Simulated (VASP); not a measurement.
Computed with PBE GGA with spin-orbit coupling, VASP's PBE PAW potentials (set 64) (plane waves; VASP 6.6.1).

Input for VASP

KPOINTS:
```
Automatic mesh
0
Gamma
4 4 6
0 0 0
```

POSCAR:
```
SnO2
1.0
  4.8289721223   0.0000000000   0.0000000000
  0.0000000000   4.8289721223   0.0000000000
  0.0000000000   0.0000000000   3.2448498244
Sn O
2 4
Cart
  2.4144860611   2.4144860611   1.6224249122
  0.0000000000   0.0000000000   0.0000000000
  0.9344007803   3.8945713420   1.6224249122
  3.8945713420   0.9344007803   1.6224249122
  3.3488868414   3.3488868414   0.0000000000
  1.4800852809   1.4800852809   0.0000000000
```

### INCAR
```
SYSTEM = SnO2
PREC = Accurate
ENCUT = 500
EDIFF = 1E-6
NELM = 100
ALGO = Normal
LREAL = .FALSE.
LASPH = .TRUE.
ISMEAR = 0
SIGMA = 0.05
GGA = PE
LMAXMIX = 4
LWAVE = .TRUE.
LCHARG = .FALSE.
LSORBIT = .TRUE.
MAGMOM = 0 0 0 0 0 0 0 0 0 0 0 0 0 0 0 0 0 0
GGA_COMPAT = .FALSE.
```

POTCAR, in this order: Sn_d O (PBE.64 set). Program: vasp_ncl.

Output

### OSZICAR
```
       N       E                     dE             d eps       ncg     rms          rms(c)
DAV:   1     0.800941130114E+03    0.80094E+03   -0.23812E+04  3342   0.255E+03
DAV:   2     0.128129207788E+03   -0.67281E+03   -0.64622E+03  3184   0.785E+02
DAV:   3    -0.297089939169E+02   -0.15784E+03   -0.15425E+03  3214   0.282E+02
DAV:   4    -0.430593458240E+02   -0.13350E+02   -0.13191E+02  3624   0.908E+01
DAV:   5    -0.434854189348E+02   -0.42607E+00   -0.42422E+00  3468   0.167E+01    0.155E+01
DAV:   6    -0.372588508763E+02    0.62266E+01   -0.23872E+01  4646   0.738E+01    0.556E+00
DAV:   7    -0.374120853780E+02   -0.15323E+00   -0.24870E+00  3264   0.991E+00    0.331E+00
DAV:   8    -0.374026338364E+02    0.94515E-02   -0.37792E-01  4268   0.579E+00    0.110E+00
DAV:   9    -0.373825172964E+02    0.20117E-01   -0.67739E-02  4352   0.357E+00    0.344E-01
DAV:  10    -0.373831362573E+02   -0.61896E-03   -0.14615E-02  4536   0.104E+00    0.150E-01
DAV:  11    -0.373833518937E+02   -0.21564E-03   -0.32956E-03  4172   0.732E-01    0.356E-02
DAV:  12    -0.373833439733E+02    0.79205E-05   -0.25093E-04  4280   0.209E-01    0.592E-03
DAV:  13    -0.373833467932E+02   -0.28199E-05   -0.33769E-05  4300   0.515E-02    0.758E-03
DAV:  14    -0.373833459481E+02    0.84514E-06   -0.29295E-06  3132   0.173E-02
   1 F= -.37383346E+02 E0= -.37383346E+02  d E =-.222581E-13  mag=    -0.0000     0.0000    -0.0000
```

OUTCAR:
```
------------------------ aborting loop because EDIFF is reached ----------------------------------------
  FORCE on cell =-STRESS in cart. coord.  units (eV):
  Direction    XX          YY          ZZ          XY          YZ          ZX
  --------------------------------------------------------------------------------------
  Total       -0.0139654     -0.0139654     -0.1263731      0.0000000      0.0000000      0.0000000
  in kB       -0.2957050     -0.2957050     -2.6758468      0.0000000      0.0000000      0.0000000
  external PRESSURE =      -1.0890856 kB  Pullay stress =       0.0000000 kB
  volume of cell :       75.67
      direct lattice vectors                 reciprocal lattice vectors
     4.828972122  0.000000000  0.000000000     0.207083407  0.000000000  0.000000000
     0.000000000  4.828972122  0.000000000     0.000000000  0.207083407  0.000000000
     0.000000000  0.000000000  3.244849824     0.000000000  0.000000000  0.308180672
 POSITION                                       TOTAL-FORCE (eV/Angst)
 -----------------------------------------------------------------------------------
      2.41449      2.41449      1.62242         0.000000      0.000000      0.000000
      0.00000      0.00000      0.00000         0.000000      0.000000      0.000000
      0.93440      3.89457      1.62242        -0.006323      0.006323      0.000000
      3.89457      0.93440      1.62242         0.006323     -0.006323     -0.000000
      3.34889      3.34889      0.00000        -0.006323     -0.006323      0.000000
      1.48009      1.48009      0.00000         0.006323      0.006323     -0.000000
 -----------------------------------------------------------------------------------
    total drift:                                0.000000      0.000000      0.000000
  FREE ENERGIE OF THE ION-ELECTRON SYSTEM (eV)
  ---------------------------------------------------
  free  energy   TOTEN  =       -37.3833459481 eV

  energy  without entropy=      -37.3833459481  energy(sigma->0) =      -37.38334595

 Ion:    1  E_soc:     -0.0727648

 Ion:    2  E_soc:     -0.0727648

 Ion:    3  E_soc:     -0.0003596

 Ion:    4  E_soc:     -0.0003596

 Ion:    5  E_soc:     -0.0003596

 Ion:    6  E_soc:     -0.0003596
```
(Selected blocks of OUTCAR.)

The structure comes from a computed database's SnO2 entry (P4_2/mnm); how it stands against other phases isn't given here. It was relaxed first.
